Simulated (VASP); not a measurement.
# Ti3N3O (a cell with a defect) in VASP: relaxation of cell and atoms with LDA

Aim: the relaxation of cell and atoms of Ti3N3O (a cell with a defect) with LDA.

Everything below comes from runs of VASP 6.6.1. Logs are shortened: lines on timing, memory, paths and dates and some standing lists are left out, and cuts for length are marked.

## (1) The structure

The cell holds a defect, 7 atoms: a = 4.240 Å, b = 4.240 Å, c = 4.240 Å, α = 90.00°, β = 90.00°, γ = 90.00°.

The cell was built by a generator and needn't be a form met in nature.

## (2) Relaxation of cell and atoms, LDA

INCAR reads:

```
PREC = Accurate
ENCUT = 600
EDIFF = 1E-7
ISMEAR = 1
SIGMA = 0.2
LREAL = False
LASPH = True
NELM = 100
ALGO = Fast
ISIF = 3
LWAVE = False
LCHARG = False
GGA = CA
IBRION = 2
NSW = 40
EDIFFG = -0.02
KPAR = 4
```

KPOINTS reads:

```
regular mesh
0
Gamma
  10 10 10
```

POSCAR reads:

```
Ti3N3O
1.0
    4.2400000000      0.0000000000      0.0000000000
    0.0000000000      4.2400000000      0.0000000000
    0.0000000000      0.0000000000      4.2400000000
Ti N O
3 3 1
Direct
    0.0000000000      0.5000000000      0.5000000000
    0.5000000000      0.0000000000      0.5000000000
    0.5000000000      0.5000000000      0.0000000000
    0.5000000000      0.0000000000      0.0000000000
    0.0000000000      0.5000000000      0.0000000000
    0.0000000000      0.0000000000      0.5000000000
    0.5000000000      0.5000000000      0.5000000000
```

Potentials or basis: VASP PAW LDA potentials, release 64 (Ti_sv, N, O).

Launch:

```
> cat potpaw_LDA.64/Ti_sv/POTCAR potpaw_LDA.64/N/POTCAR potpaw_LDA.64/O/POTCAR > POTCAR
> mpirun -np 4 vasp_std > vasp.out
```

OUTCAR:

```text
PREC = Accurate
   ENCUT = 600
   EDIFF = 1E-7
   ISMEAR = 1
   LREAL = False
   LASPH = True
   NELM = 100
   ISIF = 3
   GGA = CA
   IBRION = 2
   NSW = 40
   EDIFFG = -0.02

 ion  position               nearest neighbor table
   1  0.000  0.500  0.500-   5 2.12   6 2.12   7 2.12   5 2.12   6 2.12   7 2.12
   2  0.500  0.000  0.500-   4 2.12   6 2.12   7 2.12   4 2.12   7 2.12   6 2.12
   3  0.500  0.500  0.000-   4 2.12   5 2.12   7 2.12   7 2.12   4 2.12   5 2.12
   4  0.500  0.000  0.000-   2 2.12   3 2.12   2 2.12   3 2.12
   5  0.000  0.500  0.000-   1 2.12   3 2.12   1 2.12   3 2.12
   6  0.000  0.000  0.500-   1 2.12   2 2.12   1 2.12   2 2.12
   7  0.500  0.500  0.500-   1 2.12   2 2.12   3 2.12   3 2.12   2 2.12   1 2.12

  LATTYP: Found a simple cubic cell.
 ALAT       =     4.2400000000

  Lattice vectors:

 A1 = (   4.2400000000,   0.0000000000,   0.0000000000)
 A2 = (   0.0000000000,   4.2400000000,   0.0000000000)
 A3 = (   0.0000000000,   0.0000000000,   4.2400000000)

Analysis of symmetry for initial positions (statically):
=====================================================================
 Subroutine PRICEL returns:
 Original cell was already a primitive cell.

 Routine SETGRP: Setting up the symmetry group for a
 simple cubic supercell.

 Subroutine GETGRP returns: Found 48 space group operations
 (whereof 48 operations were pure point group operations)
 out of a pool of 48 trial point group operations.

The static configuration has the point symmetry O_h .

Analysis of symmetry for dynamics (positions and initial velocities):
=====================================================================
 Subroutine PRICEL returns:
 Original cell was already a primitive cell.

 Routine SETGRP: Setting up the symmetry group for a
 simple cubic supercell.

 Subroutine GETGRP returns: Found 48 space group operations
 (whereof 48 operations were pure point group operations)
 out of a pool of 48 trial point group operations.

The dynamic configuration has the point symmetry O_h .

 Subroutine INISYM returns: Found 48 space group operations
 (whereof 48 operations are pure point group operations),
 and found     1 'primitive' translations

----------------------------------------------------------------------------------------

                                     Primitive cell

  volume of cell :      76.2250

  direct lattice vectors                    reciprocal lattice vectors
     4.240000000  0.000000000  0.000000000     0.235849057  0.000000000  0.000000000
     0.000000000  4.240000000  0.000000000     0.000000000  0.235849057  0.000000000
     0.000000000  0.000000000  4.240000000     0.000000000  0.000000000  0.235849057

  length of vectors
     4.240000000  4.240000000  4.240000000     0.235849057  0.235849057  0.235849057

  position of ions in fractional coordinates (direct lattice)
     0.000000000  0.500000000  0.500000000
     0.500000000  0.000000000  0.500000000
     0.500000000  0.500000000  0.000000000
     0.500000000  0.000000000  0.000000000
     0.000000000  0.500000000  0.000000000
     0.000000000  0.000000000  0.500000000
     0.500000000  0.500000000  0.500000000

  ion indices of the primitive-cell ions
   primitive index   ion index
                 1           1
                 2           2
                 3           3
                 4           4
                 5           5
                 6           6
                 7           7

----------------------------------------------------------------------------------------

 KPOINTS: regular mesh

Automatic generation of k-mesh.
 Grid dimensions read from file:
 generate k-points for:   10   10   10

 Generating k-lattice:

  Cartesian coordinates                     Fractional coordinates (reciprocal lattice)
     0.023584906  0.000000000  0.000000000     0.100000000  0.000000000  0.000000000
     0.000000000  0.023584906  0.000000000     0.000000000  0.100000000  0.000000000
     0.000000000  0.000000000  0.023584906     0.000000000  0.000000000  0.100000000

  Length of vectors
     0.023584906  0.023584906  0.023584906

  Shift w.r.t. Gamma in fractional coordinates (k-lattice)
     0.000000000  0.000000000  0.000000000

 Subroutine IBZKPT returns following result:
 ===========================================

 Found     56 irreducible k-points:

 Following reciprocal coordinates:
            Coordinates               Weight
  0.000000  0.000000  0.000000      1.000000
  0.100000  0.000000  0.000000      6.000000
  0.200000  0.000000  0.000000      6.000000
  0.300000  0.000000  0.000000      6.000000
  0.400000  0.000000  0.000000      6.000000
  0.500000  0.000000  0.000000      3.000000
[... 16 lines left out ...]
  0.200000  0.100000  0.100000     24.000000
  0.300000  0.100000  0.100000     24.000000
 [... further k-points ...]
   k-points           NKPTS =     56   k-points in BZ     NKDIM =     56   number of bands    NBANDS=     34
   number of dos      NEDOS =    301   number of ions     NIONS =      7
   total plane-waves  NPLWV =  46656
   dimension x,y,z NGX =    36 NGY =   36 NGZ =   36
   dimension x,y,z NGXF=    72 NGYF=   72 NGZF=   72
   ions per type =               3   3   1
   NGX,Y,Z   is equivalent  to a cutoff of  14.12, 14.12, 14.12 a.u.
   NGXF,Y,Z  is equivalent  to a cutoff of  28.23, 28.23, 28.23 a.u.
 SYSTEM =  unknown system
   PREC   = accura    normal or accurate (medium, high low for compatibility)
   ISTART =      0    job   : 0-new  1-cont  2-samecut
   ICHARG =      2    charge: 1-file 2-atom 10-const
   ISPIN  =      1    spin polarized calculation?
   LNONCOLLINEAR =      F non collinear calculations
   LSORBIT =      F    spin-orbit coupling
   LASPH  =      T    aspherical Exc in radial PAW
   ENCUT  =  600.0 eV  44.10 Ry    6.64 a.u.   8.47  8.47  8.47*2*pi/ulx,y,z
   NELM   =    100;   NELMIN=  2; NELMDL= -5     # of ELM steps
   EDIFF  = 0.1E-06   stopping-criterion for ELM
   LREAL  =      F    real-space projection
   EDIFFG = -.2E-01   stopping-criterion for IOM
   NSW    =     40    number of steps for IOM
   IBRION =      2    ionic relax: 0-MD 1-quasi-New 2-CG
   NFREE  =      1    steps in history (QN), initial steepest desc. (CG)
   ISIF   =      3    stress and relaxation
   ISYM   =      2    0-nonsym 1-usesym 2-fastsym
   POTIM  = 0.5000    time-step for ionic-motion
   TEBEG  =    0.0;   TEEND  =   0.0 temperature during run
   PSTRESS=    0.0 pullay stress
   NELECT =      57.0000    total number of electrons
   NUPDOWN=      -1.0000    fix difference up-down
   EMIN   =  10.00;   EMAX   =-10.00  energy-range for DOS
   EFERMI =   0.00;   METHOD = LEGACY
   ISMEAR =     1;   SIGMA  =   0.20  broadening in eV -4-tet -1-fermi 0-gaus
   EFERMI_NEDOS =   21; number of points for ismear=-14 and -15
   IALGO  =     68    algorithm
   IMIX   =      4    mixing-type and parameters
     AMIX     =   0.40;   BMIX     =  1.00
     AMIX_MAG =   1.60;   BMIX_MAG =  1.00
  volume/ion in A,a.u.               =      10.89        73.48
  Fermi-wavevector in a.u.,A,eV,Ry     =   1.485938  2.808015 30.041810  2.208011
  Thomas-Fermi vector in A             =   2.599287
   LORBIT       =      0    0 simple, 1 ext, 2 COOP (PROOUT), +10 PAW based schemes
   GGA     = CA    functional components
   LHFCALC =     F    Hartree Fock is set to
   AEXX    =    0.0000 exact exchange contribution
   IVDW    =     0    specifies the selected vdW correction
   LEPSILON=     F    determine dielectric tensor
   LRPA    =     F    only Hartree local field effects (RPA)
 conjugate gradient relaxation of ions
 non-spin polarized calculation
 RMM-DIIS sequential band-by-band and
 Methfessel and Paxton  Order N= 1 SIGMA  =   0.20
  energy-cutoff  :      600.00
  volume of cell :       76.23
 maximum number of plane-waves:      2562
 NGX is ok and might be reduce to    36
   NGX = 17   NGY = 17   NGZ = 17

--------------------------------------- Ionic step        1  -------------------------------------------

 number of electron      56.9999992 magnetization

 Free energy of the ion-electron system (eV)
  ---------------------------------------------------
  ext. energy  EPLUGINS =         0.00000000
  ---------------------------------------------------
  free energy    TOTEN  =       -69.58512469 eV

  energy without entropy =      -69.59384314  energy(sigma->0) =      -69.58803084

------------------------ aborting loop EDIFF was not reached (unconverged)  ----------------------------

  FORCE on cell =-STRESS in cart. coord.  units (eV):
  Direction    XX          YY          ZZ          XY          YZ          ZX
  --------------------------------------------------------------------------------------
  -------------------------------------------------------------------------------------
  Total      -12.0089379    -12.0089379    -12.0089379     -0.0000000      0.0000000     -0.0000000
  in kB     -252.4164243   -252.4164243   -252.4164243     -0.0000000      0.0000000     -0.0000000
  external PRESSURE =    -252.4164243 kB  Pullay stress =       0.0000000 kB
[... 28 lines left out ...]
--------------------------------------- Ionic step        2  -------------------------------------------

 number of electron      57.0000016 magnetization

 E-fermi :  10.4899     XC(G=0): -13.6647

 val. band max:       10.4701330889   @ k =   0.3000   0.2000   0.2000
 cond. band min:      10.4917196069   @ k =   0.5000   0.4000   0.2000
 fundamental gap:      0.0215865180
 Fermi energy:        10.4899009868

 k-point     1 :       0.0000    0.0000    0.0000
  band No.  band energies     occupation
      1     -45.8675      2.00000
      2     -45.5617      2.00000
      3     -45.5617      2.00000
      4     -23.1217      2.00000
      5     -23.1217      2.00000
      6     -23.1217      2.00000
[... 960 lines left out ...]
--------------------------------------- Ionic step        4  -------------------------------------------

 number of electron      57.0000006 magnetization

 Free energy of the ion-electron system (eV)
  ---------------------------------------------------
  ext. energy  EPLUGINS =         0.00000000
  ---------------------------------------------------
  free energy    TOTEN  =       -70.31147234 eV

  energy without entropy =      -70.31780836  energy(sigma->0) =      -70.31358434

 E-fermi :   8.6517     XC(G=0): -12.8781

 val. band max:        8.6285248503   @ k =   0.5000   0.2000   0.2000
 cond. band min:       8.6758007323   @ k =   0.5000   0.4000   0.2000
 fundamental gap:      0.0472758820
 Fermi energy:         8.6517256380

 k-point     1 :       0.0000    0.0000    0.0000
  band No.  band energies     occupation
      1     -47.9951      2.00000
      2     -47.8288      2.00000
      3     -47.8288      2.00000
      4     -25.0465      2.00000
      5     -25.0465      2.00000
      6     -25.0465      2.00000
[... 877 lines left out ...]
     33      10.8371     -0.00000
     34      11.2817     -0.00000

 [... further k-points ...]

------------------------ aborting loop because EDIFF is reached ----------------------------------------

  FORCE on cell =-STRESS in cart. coord.  units (eV):
  Direction    XX          YY          ZZ          XY          YZ          ZX
  --------------------------------------------------------------------------------------
  -------------------------------------------------------------------------------------
  Total       -0.0887350     -0.0887350     -0.0887350     -0.0000000      0.0000000      0.0000000
  in kB       -2.0921982     -2.0921982     -2.0921982     -0.0000000      0.0000000      0.0000000
  external PRESSURE =      -2.0921982 kB  Pullay stress =       0.0000000 kB
[... 22 lines left out ...]
  FREE ENERGIE OF THE ION-ELECTRON SYSTEM (eV)
  ---------------------------------------------------
  free  energy   TOTEN  =       -70.3114723362 eV

  energy  without entropy=      -70.3178083561  energy(sigma->0) =      -70.31358434

 reached required accuracy - stopping structural energy minimisation
```

It took 15 min on 4 MPI ranks of Intel Xeon Platinum 8488C (Sapphire Rapids), shared host; peak memory 0.29 GiB.

Results:

```yaml
Free_energy: -70.3115 eV
Relaxed_volume: 9.71 Å³/atom
Relaxed_cell: a = 4.081 Å, b = 4.081 Å, c = 4.081 Å, α = 90.00°, β = 90.00°, γ = 90.00°
Space_group_after_relaxing_to_0.05_Å: Pm-3m (No. 221)
Energy_gained_by_relaxing: 103.8 meV/atom
Ionic_steps: 4
Pressure_after_relaxing: -0.2 GPa
Band_gap_on_the_k_mesh: none (metal or under the smearing width)
```

The path:
| step | energy change (eV) | largest force (eV/Å) | pressure (GPa) | volume (Å³) |
| --- | --- | --- | --- | --- |
| 1 | 0.0000 | 0.0000 | -25.24 | 76.23 |
| 2 | 0.6400 | 0.0000 | 54.60 | 58.82 |
| 3 | -0.7250 | 0.0000 | -1.11 | 68.18 |
| 4 | -0.7263 | 0.0000 | -0.21 | 67.95 |

Final structure:
```xyz
7
Lattice="4.0807 0.0000 0.0000 0.0000 4.0807 0.0000 0.0000 0.0000 4.0807" Properties=species:S:1:pos:R:3 pbc="T T T"
Ti    0.0000    2.0403    2.0403
Ti    2.0403    0.0000    2.0403
Ti    2.0403    2.0403    0.0000
N     2.0403    0.0000    0.0000
N     0.0000    2.0403    0.0000
N     0.0000    0.0000    2.0403
O     2.0403    2.0403    2.0403
```

Levels at points of the mesh, in eV from the Fermi level:
| k point | band 26 | band 27 | band 28 | band 29 | band 30 | band 31 |
| --- | --- | --- | --- | --- | --- | --- |
| (0.00, 0.00, 0.00) | -1.25 | -1.25 | -1.25 | 0.14 | 0.14 | 0.14 |
| (0.50, 0.00, 0.00) | -1.66 | -1.32 | -1.30 | -1.30 | 0.89 | 1.34 |
| (0.50, 0.50, 0.00) | -3.05 | -3.05 | 0.65 | 1.18 | 1.49 | 2.13 |
| (0.50, 0.50, 0.50) | -4.57 | -0.44 | -0.44 | 2.41 | 2.41 | 2.41 |

Caveat: an odd number of electrons without spin polarisation forces a metal; a magnetic or distorted state may lie lower; semilocal functionals often make such compounds metallic where correlation or magnetic order opens a gap, which also shifts bond lengths.
